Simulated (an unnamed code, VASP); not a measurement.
## One calculation of Al7C, two programs

File INCAR:

```
SYSTEM = Al7C
PREC = Accurate
ENCUT = 600
EDIFF = 1E-6
ISMEAR = 0
SIGMA = 0.1
LREAL = .FALSE.
LASPH = .TRUE.
NELM = 60
ALGO = Normal
ISIF = 3
LWAVE = .FALSE.
LCHARG = .FALSE.
GGA = PE
IBRION = 2
NSW = 100
EDIFFG = -0.01
```

KPOINTS

```
Automatic mesh
0
G
  8 8 8
  0 0 0
```

File POSCAR:

```
Al7C
1.0
    0.0000000000      3.9324574983      3.9324574983
    3.9324574983      0.0000000000      3.9324574983
    3.9324574983      3.9324574983      0.0000000000
Al C
7 1
Direct
    0.5000000000      0.5000000000      0.5000000000
    0.5000000000      0.0000000000      0.0000000000
    0.5000000000      0.0000000000      0.5000000000
    0.0000000000      0.5000000000      0.5000000000
    0.0000000000      0.5000000000      0.0000000000
    0.5000000000      0.5000000000      0.0000000000
    0.0000000000      0.0000000000      0.5000000000
    0.0000000000      0.0000000000      0.0000000000
```

Input for the unnamed code:

```yaml
crystal:
  lattice:
    - [0.0, 3.9324574983, 3.9324574983]
    - [3.9324574983, 0.0, 3.9324574983]
    - [3.9324574983, 3.9324574983, 0.0]
  atoms:
    - { symbol: Al, position: [0.5, 0.5, 0.5] }
    - { symbol: Al, position: [0.5, 0.0, 0.0] }
    - { symbol: Al, position: [0.5, 0.0, 0.5] }
    - { symbol: Al, position: [0.0, 0.5, 0.5] }
    - { symbol: Al, position: [0.0, 0.5, 0.0] }
    - { symbol: Al, position: [0.5, 0.5, 0.0] }
    - { symbol: Al, position: [0.0, 0.0, 0.5] }
    - { symbol: C, position: [0.0, 0.0, 0.0] }
basis:
  ecutwfc: 420
kpoints:
  mp_grid: { grid: [8, 8, 8] }
hamiltonian:
  xc: pbe
scf:
  occupations: { method: gaussian, width: 0.1 }
output:
  forces: true
  stress: true
  eigenvalues: true
  write_density: true
  write_potential: true
  elf: true
  volumetric_format: npy
relax:
  adjacent_minimum: "off"
  f_tol: 0.01
  max_steps: 80
  cell: { stress_tol: 0.05 }
```

Change from the starting cell: species swapped into the CuPt7 type (Fm-3m, No. 225).

Alike in both runs: task relaxation of cell and atoms; functional PBE; k mesh 8 × 8 × 8; occupations gaussian, width 0.1 eV; no spin polarisation.

```csv
,VASP,unnamed code
version,VASP 6.6.1,unnamed code
potentials or method,"VASP PAW PBE potentials, release 64 (Al, C)","scalar-relativistic, plane waves, PAW"
plane-wave cutoff (eV),600,420
valence electrons in the cell,25,25
```

```csv
,VASP,unnamed code,unnamed code less VASP
"gap on the k mesh at the Fermi level, each at its own relaxed structure (eV)",none,none,-
relaxed volume (Å³/atom),15.29,15.28,-0.009
relaxed cell length with the largest relative difference (Å),5.572,5.571,-0.0011
```

A gap of «none» marks a metal or a gap that the smearing closes.

Run times:

|  | unnamed code | VASP |
| --- | --- | --- |
| wall time | 22 s | not given |
| run on | 1 thread | 1 core |
| processor | Arm Neoverse V1 | Intel Xeon Platinum 8375C (Ice Lake) |
| launch command | `dft run input.yaml --threads 1 --pin off --max-ram 2048MiB --backend cpu --events-out ev --progress --plain --runs-dir out` | `mpirun -np 1 vasp_std > vasp.out` |

Each run was timed once on a shared host, so it is rough. The unnamed code's time covers its whole relaxation, of 4 steps. The unnamed code was a development build.
